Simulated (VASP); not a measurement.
Calculation: PBE GGA, VASP's PBE PAW potentials (set 64) (plane waves; VASP).

VASP input:

POSCAR:
```
Mo
1
   -1.5534930000     1.5895540000     1.5311130000
    1.5534930000    -1.5895540000     1.5311130000
    1.5534930000     1.5895540000    -1.5311130000
Mo
1
Direct
  0.0000000000   0.0000000000   0.0000000000
```

INCAR:
```
! general
SYSTEM  = Mo
PREC    = Accurate
ENCUT   = 400
LREAL   = F
LASPH   = T

! electronic loop
EDIFF   = 1E-6
NELM    = 100
ALGO    = Normal
LMAXMIX = 4

! smearing
ISMEAR  = 1
SIGMA   = 0.1

! functional
GGA     = PE

! ions
ISIF    = 2

! output
LWAVE   = F
LCHARG  = F
```

**KPOINTS**
```
kpoints
0
Gamma
15 15 15
0 0 0
```

POTCAR, in this order: Mo_sv (PBE.64 set). Program: vasp_std.

Problem. What does the run give for the energy per atom (σ→0), pressure, band gap (on the k-mesh)?

Solution. 
```yaml
energy per atom (σ→0): -10.892 eV/atom
band gap (on the k-mesh): none (metal, semimetal or under 0.01 eV)
pressure: 122.9 kbar
```

### OSZICAR
```
...
DAV:   5    -0.115178430047E+02   -0.11335E-04   -0.11336E-04 13018   0.126E-01    0.158E+01
DAV:   6    -0.109771352166E+02    0.54071E+00   -0.93775E-01 12269   0.119E+01    0.463E+00
DAV:   7    -0.108957744189E+02    0.81361E-01   -0.21443E-01 13322   0.531E+00    0.887E-01
DAV:   8    -0.108917035879E+02    0.40708E-02   -0.38180E-03 11990   0.869E-01    0.174E-01
DAV:   9    -0.108917530465E+02   -0.49459E-04   -0.91327E-05 13309   0.129E-01    0.793E-02
DAV:  10    -0.108917604219E+02   -0.73755E-05   -0.10840E-05 12062   0.435E-02    0.803E-03
DAV:  11    -0.108917607075E+02   -0.28557E-06   -0.25578E-07  7696   0.554E-03
   1 F= -.10891761E+02 E0= -.10891776E+02  d E =0.472826E-04
```

The crystal is bcc Mo with its cell strained to body-centred orthorhombic. The cell was not relaxed, and its one atom sits on its ideal site.
